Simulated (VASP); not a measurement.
All values below come from LDA (Ceperley-Alder, Perdew-Zunger), VASP's LDA PAW potentials (set 64) (plane waves; VASP).

The input files of a VASP run:

### POSCAR
```
C
1
    0.0000000000     1.8025919033     1.8025919033
    1.8025919033     0.0000000000     1.8025919033
    1.8025919033     1.8025919033     0.0000000000
C
2
Direct
  0.0000000000   0.0000000000   0.0000000000
  0.2500000000   0.2500000000   0.2500000000
```

**KPOINTS**
```
kpoints
0
Gamma
  11 11 11
```

### INCAR
```
ALGO=Normal
EDIFF=1E-8
EDIFFG=-0.001
ENCUT=520
IBRION=1
ISIF=2
ISMEAR=0
LASPH=.TRUE.
LCHARG=.FALSE.
LREAL=.FALSE.
LWAVE=.FALSE.
NELM=100
NSW=30
PREC=Accurate
SIGMA=0.05
SYSTEM=C
```

POTCAR, in this order: C (LDA.64 set). Program: vasp_std.

What VASP printed:

File OUTCAR:
```
 ion  position               nearest neighbor table
   1  0.000  0.000  0.000-   2 1.56   2 1.56   2 1.56   2 1.56
   2  0.250  0.250  0.250-   1 1.56   1 1.56   1 1.56   1 1.56
  LATTYP: Found a face centered cubic cell.
 ALAT       =     3.6051838066
 Subroutine PRICEL returns:
 Original cell was already a primitive cell.
 Subroutine GETGRP returns: Found 48 space group operations
The static configuration has the point symmetry T_d .
 The point group associated with its full space group is O_h .
The dynamic configuration has the point symmetry T_d .
 Subroutine INISYM returns: Found 48 space group operations
 Subroutine IBZKPT returns following result:
 Found     56 irreducible k-points:

 Following reciprocal coordinates:
            Coordinates               Weight
  0.000000  0.000000  0.000000      1.000000
  0.090909  0.000000  0.000000      8.000000
  0.181818  0.000000  0.000000      8.000000
  0.272727  0.000000  0.000000      8.000000
  0.363636  0.000000  0.000000      8.000000
  0.454545  0.000000  0.000000      8.000000
  0.090909  0.090909  0.000000      6.000000
  0.181818  0.090909  0.000000     24.000000
  0.272727  0.090909  0.000000     24.000000
  0.363636  0.090909  0.000000     24.000000
  0.454545  0.090909  0.000000     24.000000
 -0.454545  0.090909  0.000000     24.000000
 -0.363636  0.090909  0.000000     24.000000
 -0.272727  0.090909  0.000000     24.000000
 -0.181818  0.090909  0.000000     24.000000
 -0.090909  0.090909  0.000000     12.000000
  0.181818  0.181818  0.000000      6.000000
  0.272727  0.181818  0.000000     24.000000
  0.363636  0.181818  0.000000     24.000000
  0.454545  0.181818  0.000000     24.000000
 -0.454545  0.181818  0.000000     24.000000
 -0.363636  0.181818  0.000000     24.000000
 -0.272727  0.181818  0.000000     24.000000
 -0.181818  0.181818  0.000000     12.000000
  0.272727  0.272727  0.000000      6.000000
  0.363636  0.272727  0.000000     24.000000
  0.454545  0.272727  0.000000     24.000000
 -0.454545  0.272727  0.000000     24.000000
 -0.363636  0.272727  0.000000     24.000000
 -0.272727  0.272727  0.000000     12.000000
  0.363636  0.363636  0.000000      6.000000
  0.454545  0.363636  0.000000     24.000000
 -0.454545  0.363636  0.000000     24.000000
 -0.363636  0.363636  0.000000     12.000000
  0.454545  0.454545  0.000000      6.000000
 -0.454545  0.454545  0.000000     12.000000
  0.272727  0.181818  0.090909     24.000000
  0.363636  0.181818  0.090909     48.000000
  0.454545  0.181818  0.090909     48.000000
 -0.454545  0.181818  0.090909     48.000000
   k-points           NKPTS =     56   k-points in BZ     NKDIM =     56   number of bands    NBANDS=      8
   number of dos      NEDOS =    301   number of ions     NIONS =      2
   total plane-waves  NPLWV =   8000
   dimension x,y,z NGX =    20 NGY =   20 NGZ =   20
   dimension x,y,z NGXF=    40 NGYF=   40 NGZF=   40
   ions per type =               2
   PREC   = accura    normal or accurate (medium, high low for compatibility)
   ISTART =      0    job   : 0-new  1-cont  2-samecut
   ICHARG =      2    charge: 1-file 2-atom 10-const
   ISPIN  =      1    spin polarized calculation?
   LNONCOLLINEAR =      F non collinear calculations
   LSORBIT =      F    spin-orbit coupling
   INIWAV =      1    electr: 0-lowe 1-rand  2-diag
   ENCUT  =  520.0 eV  38.22 Ry    6.18 a.u.   4.74  4.74  4.74*2*pi/ulx,y,z
   NELM   =    100;   NELMIN=  2; NELMDL= -5     # of ELM steps
   EDIFF  = 0.1E-07   stopping-criterion for ELM
   LREAL  =      F    real-space projection
   NLSPLINE    = F    spline interpolate recip. space projectors
...
```

**OSZICAR**
```
       N       E                     dE             d eps       ncg     rms          rms(c)
DAV:   1    -0.149748383397E+01   -0.14975E+01   -0.50281E+03   920   0.987E+02
DAV:   2    -0.207726262015E+02   -0.19275E+02   -0.18810E+02  1376   0.112E+02
DAV:   3    -0.209268507853E+02   -0.15422E+00   -0.15422E+00   984   0.129E+01
DAV:   4    -0.209270868338E+02   -0.23605E-03   -0.23605E-03  1264   0.563E-01
DAV:   5    -0.209270869102E+02   -0.76410E-07   -0.76410E-07   968   0.729E-03    0.546E+00
DAV:   6    -0.203850784313E+02    0.54201E+00   -0.44012E-01   928   0.507E+00    0.318E+00
DAV:   7    -0.201946254486E+02    0.19045E+00   -0.49126E-01  1112   0.533E+00    0.688E-01
DAV:   8    -0.201937888023E+02    0.83665E-03   -0.22160E-03   928   0.552E-01    0.280E-02
DAV:   9    -0.201937885925E+02    0.20972E-06   -0.10416E-05  1096   0.368E-02    0.242E-02
DAV:  10    -0.201937898230E+02   -0.12304E-05   -0.59576E-07   992   0.882E-03    0.314E-03
DAV:  11    -0.201937897946E+02    0.28402E-07   -0.23180E-08  1088   0.139E-03    0.326E-04
DAV:  12    -0.201937897884E+02    0.61842E-08   -0.27144E-10   528   0.196E-04
   1 F= -.20193790E+02 E0= -.20193790E+02  d E =-.201938E+02
```

### OUTCAR
```
------------------------ aborting loop because EDIFF is reached ----------------------------------------
  FORCE on cell =-STRESS in cart. coord.  units (eV):
  Direction    XX          YY          ZZ          XY          YZ          ZX
  --------------------------------------------------------------------------------------
  Total       -1.7885455     -1.7885455     -1.7885455     -0.0000000      0.0000000     -0.0000000
  in kB     -244.6179557   -244.6179557   -244.6179557     -0.0000000      0.0000000     -0.0000000
  external PRESSURE =    -244.6179557 kB  Pullay stress =       0.0000000 kB
  volume of cell :       11.71
      direct lattice vectors                 reciprocal lattice vectors
     0.000000000  1.802591903  1.802591903    -0.277378368  0.277378368  0.277378368
     1.802591903  0.000000000  1.802591903     0.277378368 -0.277378368  0.277378368
     1.802591903  1.802591903  0.000000000     0.277378368  0.277378368 -0.277378368
 POSITION                                       TOTAL-FORCE (eV/Angst)
 -----------------------------------------------------------------------------------
      0.00000      0.00000      0.00000         0.000000      0.000000     -0.000000
      0.90130      0.90130      0.90130        -0.000000     -0.000000      0.000000
 -----------------------------------------------------------------------------------
    total drift:                                0.000000      0.000000      0.000000
  FREE ENERGIE OF THE ION-ELECTRON SYSTEM (eV)
  ---------------------------------------------------
  free  energy   TOTEN  =       -20.1937897884 eV

  energy  without entropy=      -20.1937897884  energy(sigma->0) =      -20.19378979

 reached required accuracy - stopping structural energy minimisation
```
(Selected blocks of OUTCAR.)

### OUTCAR
```
 val. band max:        9.2586434242   @ k =   0.0000   0.0000   0.0000

 cond. band min:      13.2780057443   @ k =   0.3636   0.3636   0.0000


 Fermi energy:         9.4990348072

 k-point     1 :       0.0000    0.0000    0.0000
  band No.  band energies     occupation
      1     -11.6361      2.00000
      2       9.2586      2.00000
      3       9.2586      2.00000
      4       9.2586      2.00000
      5      14.7108      0.00000
      6      14.7108      0.00000
      7      14.7108      0.00000
      8      22.0888      0.00000

 k-point     2 :       0.0909    0.0000    0.0000
  band No.  band energies     occupation
      1     -11.4124      2.00000
      2       7.8850      2.00000
      3       8.8956      2.00000
      4       8.8956      2.00000
      5      15.1860      0.00000
      6      15.1860      0.00000
      7      15.4903      0.00000
      8      22.2742      0.00000

 k-point     3 :       0.1818    0.0000    0.0000
  band No.  band energies     occupation
      1     -10.7446      2.00000
      2       5.1349      2.00000
      3       8.1398      2.00000
      4       8.1398      2.00000
      5      16.1689      0.00000
      6      16.1689      0.00000
      7      16.5914      0.00000
      8      22.8005      0.00000

 k-point     4 :       0.2727    0.0000    0.0000
  band No.  band energies     occupation
      1      -9.6450      2.00000
      2       2.1212      2.00000
      3       7.4035      2.00000
      4       7.4035      2.00000
      5      17.0014      0.00000
      6      17.0014      0.00000
      7      17.2923      0.00000
      8      23.5058      0.00000

 k-point     5 :       0.3636    0.0000    0.0000
  band No.  band energies     occupation
      1      -8.1490      2.00000
      2      -0.7645      2.00000
      3       6.8651      2.00000
      4       6.8651      2.00000
      5      17.3994      0.00000
      6      17.3994      0.00000
      7      17.6591      0.00000
...
```

The compound is C in the diamond structure. This cell is one point of a volume scan, at 1.06 of the reference volume. The start is the result of an earlier pass.
